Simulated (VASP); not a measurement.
Level of theory: LDA (Ceperley-Alder, Perdew-Zunger), VASP's LDA PAW potentials (set 64) (plane waves; VASP).

A VASP calculation is set up with these files.

**INCAR**
```
LREAL=F
ISIF=3   # ions, shape and volume
LCHARG=F
ISMEAR=0   # Gaussian
NSW=40   # most ionic steps
SIGMA=0.05
LWAVE=F
NELM=100   # most electronic steps
LASPH=T
SYSTEM=RuSi
ENCUT=500   # plane-wave cut-off (eV)
EDIFF=1E-6   # SCF stop (eV)
PSTRESS=50
PREC=Accurate
EDIFFG=-0.02   # ionic stop
ALGO=Normal
IBRION=2   # conjugate gradients
LMAXMIX=4
```

**POSCAR**
```
RuSi
1
    4.6364738587     0.0000000000     0.0000000000
   -0.0000000000     4.6364738587    -0.0000000000
   -0.0000000000    -0.0000000000     4.6364738587
Si Ru
4 4
Direct
  0.1610864202   0.3389135798   0.6610864202
  0.6610864202   0.1610864202   0.3389135798
  0.8389135798   0.8389135798   0.8389135798
  0.3389135798   0.6610864202   0.1610864202
  0.8672812482   0.6327187518   0.3672812482
  0.3672812482   0.8672812482   0.6327187518
  0.1327187518   0.1327187518   0.1327187518
  0.6327187518   0.3672812482   0.8672812482
```

KPOINTS:
```
Automatic
0
G
 5 5 5
0 0 0
```

POTCAR, in this order: Si Ru_pv (LDA.64 set). Program: vasp_std.

The resulting files:

### OSZICAR
```
       N       E                     dE             d eps       ncg     rms          rms(c)
DAV:   1     0.726165581092E+03    0.72617E+03   -0.40083E+04   986   0.166E+03
DAV:   2    -0.355640707096E+02   -0.76173E+03   -0.74534E+03   976   0.490E+02
DAV:   3    -0.744662484384E+02   -0.38902E+02   -0.38228E+02  1156   0.980E+01
DAV:   4    -0.753089979916E+02   -0.84275E+00   -0.84005E+00  1124   0.135E+01
DAV:   5    -0.753242640610E+02   -0.15266E-01   -0.15259E-01  1217   0.189E+00    0.364E+01
DAV:   6    -0.726729870488E+02    0.26513E+01   -0.19948E+01  1075   0.259E+01    0.857E+00
DAV:   7    -0.722547920146E+02    0.41820E+00   -0.26527E+00  1069   0.927E+00    0.829E+00
DAV:   8    -0.721334915927E+02    0.12130E+00   -0.40709E-01  1049   0.345E+00    0.727E-01
DAV:   9    -0.721316046054E+02    0.18870E-02   -0.17460E-02  1184   0.655E-01    0.448E-01
DAV:  10    -0.721308668235E+02    0.73778E-03   -0.27094E-03  1081   0.337E-01    0.134E-01
DAV:  11    -0.721308425466E+02    0.24277E-04   -0.26459E-04  1113   0.896E-02    0.582E-02
DAV:  12    -0.721308424612E+02    0.85345E-07   -0.14635E-05  1113   0.233E-02    0.137E-02
DAV:  13    -0.721308415750E+02    0.88622E-06   -0.37491E-06   873   0.120E-02
   1 F= -.69020394E+02 E0= -.69020389E+02  d E =-.690204E+02
```

OUTCAR:
```
------------------------ aborting loop because EDIFF is reached ----------------------------------------
  FORCE on cell =-STRESS in cart. coord.  units (eV):
  Direction    XX          YY          ZZ          XY          YZ          ZX
  --------------------------------------------------------------------------------------
  Total        3.1333841      3.1333841      3.1333841      0.0000000      0.0000000      0.0000000
  in kB       50.3687030     50.3687030     50.3687030      0.0000000      0.0000000      0.0000000
  external PRESSURE =       0.3687030 kB  Pullay stress =      50.0000000 kB
  volume of cell :       99.67
      direct lattice vectors                 reciprocal lattice vectors
     4.636473859  0.000000000  0.000000000     0.215681147  0.000000000  0.000000000
     0.000000000  4.636473859  0.000000000     0.000000000  0.215681147  0.000000000
     0.000000000  0.000000000  4.636473859     0.000000000  0.000000000  0.215681147
 POSITION                                       TOTAL-FORCE (eV/Angst)
 -----------------------------------------------------------------------------------
      0.74687      1.57136      3.06511         0.000701     -0.000701      0.000701
      3.06511      0.74687      1.57136         0.000701      0.000701     -0.000701
      3.88960      3.88960      3.88960        -0.000701     -0.000701     -0.000701
      1.57136      3.06511      0.74687        -0.000701      0.000701      0.000701
      4.02113      2.93358      1.70289        -0.000523      0.000523     -0.000523
      1.70289      4.02113      2.93358        -0.000523     -0.000523      0.000523
      0.61535      0.61535      0.61535         0.000523      0.000523      0.000523
      2.93358      1.70289      4.02113         0.000523     -0.000523     -0.000523
 -----------------------------------------------------------------------------------
    total drift:                                0.000000      0.000000     -0.000000
  FREE ENERGIE OF THE ION-ELECTRON SYSTEM (eV)
  ---------------------------------------------------
  free  energy   TOTEN  =       -72.1308415750 eV

  energy  without entropy=      -72.1308319580  energy(sigma->0) =      -72.13083677
  enthalpy is  TOTEN    =       -69.0203941254 eV   P V=        3.1104474496

 reached required accuracy - stopping structural energy minimisation
```
(Selected blocks of OUTCAR.)

**OUTCAR**
```
 val. band max:       12.9613869703   @ k =   0.2000   0.0000   0.0000

 cond. band min:      13.2067429108   @ k =   0.4000   0.2000   0.0000


 Fermi energy:        13.0805246839

 k-point     1 :       0.0000    0.0000    0.0000
  band No.  band energies     occupation
      1     -29.8738      2.00000
      2     -29.8738      2.00000
      3     -29.8738      2.00000
      4     -29.6838      2.00000
      5     -29.6838      2.00000
      6     -29.6838      2.00000
      7     -29.6576      2.00000
      8     -29.4957      2.00000
      9     -29.4957      2.00000
     10     -29.4197      2.00000
     11     -29.4197      2.00000
     12     -29.4197      2.00000
     13       0.1136      2.00000
     14       4.3541      2.00000
     15       4.3541      2.00000
     16       4.3541      2.00000
     17       7.2841      2.00000
     18       7.2841      2.00000
     19       7.2841      2.00000
     20       8.1637      2.00000
     21       8.1637      2.00000
     22       8.1637      2.00000
     23       8.1693      2.00000
     24       9.0538      2.00000
     25       9.0538      2.00000
     26       9.1166      2.00000
     27       9.1166      2.00000
     28       9.1166      2.00000
     29      10.4172      2.00000
     30      10.4172      2.00000
     31      10.4172      2.00000
     32      12.4866      2.00000
     33      12.4866      2.00000
     34      12.4866      2.00000
     35      12.6664      2.00000
     36      12.6664      2.00000
     37      14.0879      0.00000
     38      14.0879      0.00000
     39      14.0879      0.00000
     40      16.3015      0.00000
     41      16.3015      0.00000
     42      16.3015      0.00000
     43      17.6501      0.00000

 k-point     2 :       0.2000    0.0000    0.0000
  band No.  band energies     occupation
      1     -29.9031      2.00000
      2     -29.8816      2.00000
      3     -29.8269      2.00000
      4     -29.7247      2.00000
      5     -29.7038      2.00000
...
```

The compound is RuSi in the B20 structure. It was relaxed first under an external pressure of 5 GPa.
